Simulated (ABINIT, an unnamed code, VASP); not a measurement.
# Code comparison for LaSi3Os (I4mm, 5 atoms in the cell)

Self-consistent single point.

```
CELL_PARAMETERS angstrom
     -2.14294     2.14294     4.98994
      2.14294    -2.14294     4.98994
      2.14294     2.14294    -4.98994
ATOMIC_POSITIONS crystal
  La 0.99856 0.99856 0.00000
  Si 0.41925 0.41925 0.00000
  Si 0.26042 0.76042 0.50000
  Si 0.76042 0.26042 0.50000
  Os 0.65535 0.65535 0.00000
```

Shared settings, as the unnamed code writes them: kpoints.mp_grid.grid = 3 3 3; scf.occupations.method = gaussian; scf.occupations.width = 0.1 eV. Potentials and cutoffs stand in the table.

| code | model | pressure (GPa) | largest force (eV/Å) | cutoff |
|---|---|---|---|---|
| ABINIT | LDA (PW92), PAW (JTH v2.0 LDA PAW) | -4.15 | 0.334 | 707 eV |
| VASP | LDA (PZ), VASP's LDA PAW potentials (set 64) | -4.60 | 0.322 | 300 eV |
| unnamed code | LDA (PW92), PAW files made with PBE | -4.35 | 0.335 | 420 eV |

Size of the force on each atom (eV/Å): Sizes of forces hide their directions.

```tsv
code	La1	Si2	Si3	Si4	Os5
ABINIT	0.290	0.125	0.249	0.249	0.334
VASP	0.276	0.149	0.224	0.224	0.322
unnamed code	0.282	0.115	0.251	0.251	0.335
```

On the unnamed code's run: spin-orbit coupling is off. Spin polarisation is off.

The spread over the programs that give each value: pressure within 0.45 GPa; largest force within 0.013 eV/Å.

The unnamed code's pressure is given at a fixed set of plane waves, as the other plane-wave codes print theirs. The same LDA comes in different parametrisations, which differ slightly.

On the base mesh (8 8 8) the same programs gave: ABINIT pressure -4.83 GPa; the unnamed code pressure -5.03 GPa; VASP pressure -5.28 GPa.

The 3 3 3 mesh is far too coarse for the forces: on 8 8 8, the force on La falls to 0.056 eV/Å in ABINIT and 0.064 eV/Å in the unnamed code, and points the other way. The tables compare the programs at equal settings and don't show converged forces or pressures.

VASP's run is marked for a possible Pulay error in its stress at this cutoff; no cutoff test was made.

The starting cell comes from a database of computed structures (which also holds hypothetical and non-ambient phases and stackings), without a prior relaxation at this level.

Left out of this page: GPAW and FLEUR (not drawn, or without a comparable value); CP2K (on another mesh).

Keys are those of the unnamed code.
